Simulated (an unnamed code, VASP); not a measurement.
# Cross-check of InSe between VASP and the unnamed code

Wanted: the spread between two codes on one cell, functional and k mesh. The cell is taken from a series of runs on this material, whose earlier steps may have relaxed, scaled, displaced or heated it; both programs get it as it stands.

Main program and level: unnamed code; plane waves, with VASP 6.6.1 beside it; PBEsol.

## 1. The structure

The cell holds 4 atoms: 2 In and 2 Se. Its edges and angles: a = 3.996 Å, b = 4.147 Å, c = 34.100 Å, α = 90.0°, β = 90.0°, γ = 118.8°. Vacuum lies along c.

## 2. VASP: zone-centre phonons, PBEsol

Second derivatives magnify differences that forces hide, and they need a tight electronic threshold.

Lines of VASP's logs that name or quote its potential files are left out.

File INCAR:

```
SYSTEM = InSe
PREC = Accurate
ENCUT = 500
EDIFF = 1E-08
NELM = 120
ISMEAR = 0
SIGMA = 0.01
LREAL = .FALSE.
ALGO = Normal
GGA = PS
NBANDS = 25
LORBIT = 11
LWAVE = .FALSE.
LCHARG = .FALSE.
ISIF = 2
IBRION = 8
LASPH = .TRUE.
GGA_COMPAT = .FALSE.
EFERMI = MIDGAP
NELMDL = -8
KPAR = 2
```

File POSCAR:

```
InSe
1.0
    3.9960860633      0.0000000000      0.0000000000
   -1.9980430317      3.6337476490      0.0000000000
    0.0000000000      0.0000000000     34.0999600000
In Se
2 2
Direct
    0.3359459547      0.6718919095      0.3633363464
    0.3359459547      0.6718919095      0.2818257007
    0.6640540452      0.3281080905      0.3992983161
    0.6640540452      0.3281080905      0.2458637310
```

File KPOINTS:

```
Automatic mesh
0
Gamma
9 9 1
0 0 0
```

The projector-augmented-wave data sets are In_d and Se (PBE family, release 64).

Launch:

```console
> mpirun -np 2 vasp_std
```

Numbers of over 12 decimals in the logs are rounded to 6 here.

The program printed:

```text
[banner, memory and clock lines left out]
running    2 mpi-ranks, on    1 nodes
 distrk:  each k-point on    1 cores,    2 groups
 distr:  one band on    1 cores,    1 groups

 POSCAR found type information on POSCAR InSe
 POSCAR found :  2 types and       4 ions
|                                                                             |
|               ----> ADVICE to this user running VASP <----                  |
|                                                                             |
|     You enforced a specific xc type in the INCAR file but a different       |
|     [... a line on the potential file left out ...]
|     I HOPE YOU KNOW WHAT YOU ARE DOING!                                     |
|                                                                             |

 LDA part: xc-table for (Slater+PW92), standard interpolation
 POSCAR, INCAR and KPOINTS ok, starting setup
 FFT: planning ... GRIDC
 FFT: planning ... GRID_SOFT
 FFT: planning ... GRID
 WAVECAR not read
 entering main loop
       N       E                     dE             d eps       ncg     rms          rms(c)
DAV:   1     0.296966609827E+03    0.29697E+03   -0.14305E+04  1394   0.111E+03
DAV:   2     0.191348623306E+02   -0.27783E+03   -0.27330E+03  1519   0.282E+02
DAV:   3    -0.148491089078E+02   -0.33984E+02   -0.33786E+02  1632   0.123E+02
DAV:   4    -0.159616725157E+02   -0.11126E+01   -0.11112E+01  1499   0.281E+01
DAV:   5    -0.160020685091E+02   -0.40396E-01   -0.40393E-01  1921   0.484E+00
DAV:   6    -0.160030304099E+02   -0.96190E-03   -0.96190E-03  1929   0.660E-01
DAV:   7    -0.160030440154E+02   -0.13605E-04   -0.13605E-04  1914   0.727E-02
DAV:   8    -0.160030444709E+02   -0.45554E-06   -0.45542E-06  1962   0.127E-02    0.616E+00
DAV:   9    -0.155425293614E+02    0.46052E+00   -0.99318E-01  1666   0.168E+01    0.374E+00
DAV:  10    -0.155100274440E+02    0.32502E-01   -0.46065E-01  1807   0.533E+00    0.827E-01
DAV:  11    -0.155046236513E+02    0.54038E-02   -0.47140E-02  1910   0.266E+00    0.538E-01
DAV:  12    -0.155049018560E+02   -0.27820E-03   -0.64255E-03  1386   0.410E-01    0.114E-01
DAV:  13    -0.155048475596E+02    0.54296E-04   -0.48872E-04  1994   0.241E-01    0.652E-02
DAV:  14    -0.155048350289E+02    0.12531E-04   -0.27426E-04  1456   0.880E-02    0.183E-02
[...]
DAV:  24    -0.155050615061E+02   -0.37435E-06   -0.12855E-09  1177   0.249E-04    0.194E-04
DAV:  25    -0.155050627009E+02   -0.11948E-05   -0.19268E-08  1041   0.316E-04    0.634E-05
DAV:  26    -0.155050631736E+02   -0.47270E-06   -0.42940E-09  1133   0.281E-04    0.553E-05
DAV:  27    -0.155050635416E+02   -0.36800E-06   -0.41603E-09   979   0.182E-04    0.476E-05
DAV:  28    -0.155050636188E+02   -0.77218E-07    0.65134E-10  1188   0.128E-04    0.249E-05
DAV:  29    -0.155050636560E+02   -0.37203E-07    0.10123E-09   965   0.857E-05    0.103E-05
DAV:  30    -0.155050636687E+02   -0.12679E-07    0.11301E-09   921   0.499E-05    0.613E-06
DAV:  31    -0.155050636724E+02   -0.37453E-08    0.11629E-09   887   0.393E-05
   1 F= -.15505064E+02 E0= -.15505064E+02  d E =0.000000E+00
 Linear response reoptimize wavefunctions to high precision
DAV:   1    -0.155050636756E+02   -0.31341E-08    0.11787E-09   896   0.237E-05
DAV:   2    -0.155050636755E+02    0.18190E-10    0.11683E-09   796   0.136E-05
DAV:   3    -0.155050636756E+02   -0.72760E-10    0.11780E-09   734   0.887E-06
 Linear response DOF=           6
 Linear response progress:
  Degree of freedom:   1/  6
       N       E                     dE             d eps       ncg     rms          rms(c)
RMM:   1    -0.231359320376E+00   -0.23136E+00   -0.10333E-01  2905   0.434E+00
RMM:   2    -0.233327570733E+00   -0.19683E-02   -0.17455E-02  3258   0.104E+00    0.950E-02
RMM:   3    -0.233429654674E+00   -0.10208E-03   -0.23590E-03  3716   0.341E-01    0.362E-02
RMM:   4    -0.233327601671E+00    0.10205E-03   -0.21397E-04  3775   0.114E-01    0.279E-02
RMM:   5    -0.233310877023E+00    0.16725E-04   -0.34844E-05  3848   0.427E-02    0.708E-03
RMM:   6    -0.233296711700E+00    0.14165E-04   -0.71342E-06  3985   0.177E-02    0.224E-03
RMM:   7    -0.233293062655E+00    0.36490E-05   -0.12803E-06  4041   0.619E-03    0.117E-03
RMM:   8    -0.233288483185E+00    0.45795E-05   -0.10656E-06  3841   0.276E-03    0.643E-04
RMM:   9    -0.233290811160E+00   -0.23280E-05    0.27126E-07  4152   0.134E-03    0.357E-04
RMM:  10    -0.233291025432E+00   -0.21427E-06    0.26493E-07  4415   0.669E-04    0.312E-04
RMM:  11    -0.233291021303E+00    0.41293E-08    0.16748E-07  3994   0.352E-04    0.174E-04
RMM:  12    -0.233290748309E+00    0.27299E-06    0.13926E-07  4047   0.211E-04    0.657E-05
RMM:  13    -0.233290748485E+00   -0.17578E-09   -0.85486E-08  4103   0.123E-04    0.566E-05
 first order change of Fermi-energy  -0.27279E-04
 force on displaced ion       1 direction 1 :  -4.852  -0.001  -0.000
 Linear response progress:
  Degree of freedom:   2/  6
       N       E                     dE             d eps       ncg     rms          rms(c)
RMM:   1    -0.232058262119E+00   -0.23206E+00   -0.10974E-01  1778   0.429E+00
RMM:   2    -0.233992639078E+00   -0.19344E-02   -0.17439E-02  1992   0.102E+00    0.952E-02
RMM:   3    -0.234088106968E+00   -0.95468E-04   -0.22882E-03  2249   0.336E-01    0.377E-02
[...]
RMM:   6    -0.252414655000E+00    0.43164E-04   -0.36189E-05  2357   0.262E-02    0.517E-03
RMM:   7    -0.252427704413E+00   -0.13049E-04   -0.68188E-07  2298   0.925E-03    0.331E-03
RMM:   8    -0.252435237056E+00   -0.75326E-05    0.16219E-06  2347   0.512E-03    0.192E-03
RMM:   9    -0.252435575614E+00   -0.33856E-06   -0.18520E-07  2472   0.203E-03    0.205E-03
RMM:  10    -0.252433964449E+00    0.16112E-05    0.26755E-06  2342   0.950E-04    0.396E-03
RMM:  11    -0.252433550609E+00    0.41384E-06    0.43954E-07  2128   0.111E-03    0.111E-03
RMM:  12    -0.252433515939E+00    0.34670E-07   -0.39919E-07  2456   0.530E-04    0.756E-04
RMM:  13    -0.252433516834E+00   -0.89549E-09    0.22724E-07  2207   0.253E-04    0.448E-04
RMM:  14    -0.252433203576E+00    0.31326E-06   -0.23907E-07  2296   0.374E-04    0.417E-04
RMM:  15    -0.252433315225E+00   -0.11165E-06    0.78048E-08  2346   0.121E-04    0.403E-04
RMM:  16    -0.252433613052E+00   -0.29783E-06    0.32215E-08  2408   0.159E-04    0.307E-04
RMM:  17    -0.252433634855E+00   -0.21802E-07    0.49958E-08  2430   0.788E-05    0.233E-04
RMM:  18    -0.252433570549E+00    0.64305E-07   -0.54325E-09  2251   0.414E-05    0.126E-04
RMM:  19    -0.252433489902E+00    0.80647E-07    0.32104E-08  2447   0.403E-05    0.251E-05
RMM:  20    -0.252433499727E+00   -0.98243E-08    0.22223E-08  2487   0.198E-05    0.145E-05
 first order change of Fermi-energy   0.33398E+00
 force on displaced ion       1 direction 3 :  -0.000   0.251 -10.844
 Linear response progress:
  Degree of freedom:   4/  6
       N       E                     dE             d eps       ncg     rms          rms(c)
RMM:   1    -0.820114040282E-01   -0.82011E-01    0.80438E-02  4150   0.147E+00
RMM:   2    -0.797127940332E-01    0.22986E-02   -0.17008E-03  3063   0.500E-01    0.112E-01
RMM:   3    -0.802365399062E-01   -0.52375E-03   -0.10107E-03  3811   0.194E-01    0.462E-02
RMM:   4    -0.804113645939E-01   -0.17482E-03   -0.12228E-04  3762   0.614E-02    0.155E-02
RMM:   5    -0.804768047950E-01   -0.65440E-04   -0.11356E-05  3963   0.208E-02    0.632E-03
RMM:   6    -0.804690476631E-01    0.77571E-05   -0.11851E-06  3912   0.632E-03    0.222E-03
RMM:   7    -0.804700121185E-01   -0.96446E-06   -0.36864E-07  3970   0.223E-03    0.711E-04
RMM:   8    -0.804730244405E-01   -0.30123E-05   -0.67321E-09  3889   0.967E-04    0.246E-04
RMM:   9    -0.804733076732E-01   -0.28323E-06    0.41453E-07  4156   0.357E-04    0.101E-04
RMM:  10    -0.804730925873E-01    0.21509E-06   -0.88508E-08  4075   0.140E-04    0.188E-05
RMM:  11    -0.804731401314E-01   -0.47544E-07   -0.92231E-08  4248   0.566E-05    0.142E-05
RMM:  12    -0.804731478111E-01   -0.76797E-08    0.21716E-08  4161   0.211E-05    0.520E-06
 first order change of Fermi-energy  -0.11899E-03
 force on displaced ion       3 direction 1 :  -4.991  -0.004   0.001
 Linear response progress:
  Degree of freedom:   5/  6
       N       E                     dE             d eps       ncg     rms          rms(c)
RMM:   1    -0.829334628642E-01   -0.82933E-01    0.84111E-02  2495   0.148E+00
RMM:   2    -0.805013202600E-01    0.24321E-02   -0.15258E-03  1877   0.505E-01    0.117E-01
RMM:   3    -0.810593673656E-01   -0.55805E-03   -0.10452E-03  2310   0.199E-01    0.478E-02
RMM:   4    -0.812433006530E-01   -0.18393E-03   -0.14679E-04  2298   0.664E-02    0.155E-02
RMM:   5    -0.813017556706E-01   -0.58455E-04   -0.15363E-05  2423   0.229E-02    0.688E-03
RMM:   6    -0.812913727240E-01    0.10383E-04   -0.16433E-06  2365   0.696E-03    0.212E-03
RMM:   7    -0.812937677422E-01   -0.23950E-05   -0.16133E-07  2421   0.225E-03    0.853E-04
RMM:   8    -0.812965222119E-01   -0.27545E-05    0.43974E-08  2384   0.102E-03    0.390E-04
RMM:   9    -0.812969346467E-01   -0.41243E-06    0.13325E-07  2402   0.372E-04    0.146E-04
RMM:  10    -0.812969667361E-01   -0.32089E-07   -0.32819E-08  2660   0.137E-04    0.849E-05
RMM:  11    -0.812970064795E-01   -0.39743E-07   -0.10549E-07  2055   0.605E-05    0.600E-05
RMM:  12    -0.812969574206E-01    0.49059E-07    0.11452E-08  2092   0.339E-05    0.172E-05
RMM:  13    -0.812969739537E-01   -0.16533E-07    0.19558E-08  2357   0.220E-05    0.274E-05
RMM:  14    -0.812969663700E-01    0.75837E-08    0.14103E-08  2084   0.138E-05    0.284E-06
 first order change of Fermi-energy  -0.90491E-02
 force on displaced ion       3 direction 2 :   0.000  -4.852   0.258
 Linear response progress:
  Degree of freedom:   6/  6
       N       E                     dE             d eps       ncg     rms          rms(c)
RMM:   1    -0.110738782555E+00   -0.11074E+00    0.91742E-02  2456   0.147E+00
RMM:   2    -0.109408168746E+00    0.13306E-02   -0.17289E-03  1902   0.448E-01    0.115E-01
RMM:   3    -0.109446760163E+00   -0.38591E-04   -0.66171E-04  2279   0.190E-01    0.465E-02
RMM:   4    -0.109442380670E+00    0.43795E-05   -0.13909E-04  2395   0.575E-02    0.223E-02
RMM:   5    -0.109427277336E+00    0.15103E-04   -0.61849E-05  2383   0.308E-02    0.877E-03
RMM:   6    -0.109409084479E+00    0.18193E-04   -0.13353E-05  2246   0.111E-02    0.572E-03
RMM:   7    -0.109405686270E+00    0.33982E-05   -0.23869E-06  2462   0.374E-03    0.474E-03
RMM:   8    -0.109406946045E+00   -0.12598E-05   -0.16648E-06  2325   0.160E-03    0.160E-03
RMM:   9    -0.109406436906E+00    0.50914E-06   -0.12818E-06  2375   0.165E-03    0.522E-04
RMM:  10    -0.109406550591E+00   -0.11369E-06   -0.67190E-07  2445   0.553E-04    0.624E-04
RMM:  11    -0.109407355056E+00   -0.80447E-06   -0.45669E-07  2095   0.514E-04    0.204E-04
RMM:  12    -0.109407485673E+00   -0.13062E-06   -0.20805E-07  2504   0.174E-04    0.731E-05
RMM:  13    -0.109408910347E+00   -0.14247E-05    0.23014E-08  2336   0.372E-04    0.109E-04
RMM:  14    -0.109408959513E+00   -0.49165E-07   -0.14960E-09  2355   0.104E-04    0.179E-04
RMM:  15    -0.109408892809E+00    0.66704E-07    0.10817E-09  2136   0.941E-05    0.427E-05
RMM:  16    -0.109408878452E+00    0.14357E-07    0.82406E-08  2436   0.461E-05    0.262E-05
RMM:  17    -0.109408867078E+00    0.11374E-07   -0.41229E-09  2364   0.326E-05    0.190E-05
RMM:  18    -0.109408849027E+00    0.18051E-07   -0.10675E-08  2428   0.285E-05    0.821E-06
RMM:  19    -0.109408836676E+00    0.12351E-07    0.87605E-10  2404   0.226E-05    0.774E-06
RMM:  20    -0.109408831322E+00    0.53541E-08   -0.12589E-08  2264   0.173E-05    0.508E-06
 first order change of Fermi-energy  -0.35449E+00
 force on displaced ion       3 direction 3 :  -0.000   0.251  -6.020
 Linear response finished
```

(Part 1 of 2 ends here.)

[Lines on the potential files, build, host, timing and source positions are cut from VASP's logs without a mark.]

[Logs are printed without paths, hosts, clocks, repeated set-up lines and the standing remarks that a program may print on its own settings, such as how far it seeks lower states.]

[Hosts, paths, dates, database ids (printed as entryN), source tags and the programs' standing remarks are cut or masked in the printed files.]

[VASP runs that did not converge can be left out without a line of their own.]
